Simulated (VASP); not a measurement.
Li₂S (antifluorite), at 1.04 of the tabulated volume:

```
Li2S
1.0
    0.00000     2.89764     2.89764
    2.89764     0.00000     2.89764
    2.89764     2.89764     0.00000
Li S
2 1
Direct
  0.25000   0.25000   0.25000
  0.75000   0.75000   0.75000
  0.00000   0.00000   0.00000
```

The lowest empty band near X, direction across the valley's axis, from mBJ (TB09) with spin-orbit coupling in VASP (PAW); its two spin partners are averaged. The gap over the points computed is 4.90 eV, and the next band on that side lies 3.10 eV away at the edge.

Run with 520 eV cut-off, 7×7×7 Γ-centred mesh, Gaussian smearing of 0.050 eV, potentials Li_sv S.

| distance from the edge in k (1/Å) | distance in energy (meV) |
|---|---|
| 0.018 | 3.1 |
| 0.025 | 5.9 |
| 0.035 | 11.5 |
| 0.050 | 23.5 |
| 0.070 | 45.9 |

**Question.** Fit E(1 + αE) = ħ²k²/2m* (ħ²/2m0 = 3.810 eV Å²) and predict the row at 0.095 1/Å.

**Answer.** The rows don't resolve α, so a parabola serves: the electron mass is m* = 0.406 m0, and so 84.6 meV. The run gave 84.1 meV, -0.5 meV from the fit.

Left out are points under 3 meV from the edge, since the levels carry 0.1 meV, and points farther than half the way to the next band.

The compound is Li2S in the antifluorite structure. The cell was not relaxed at this level.
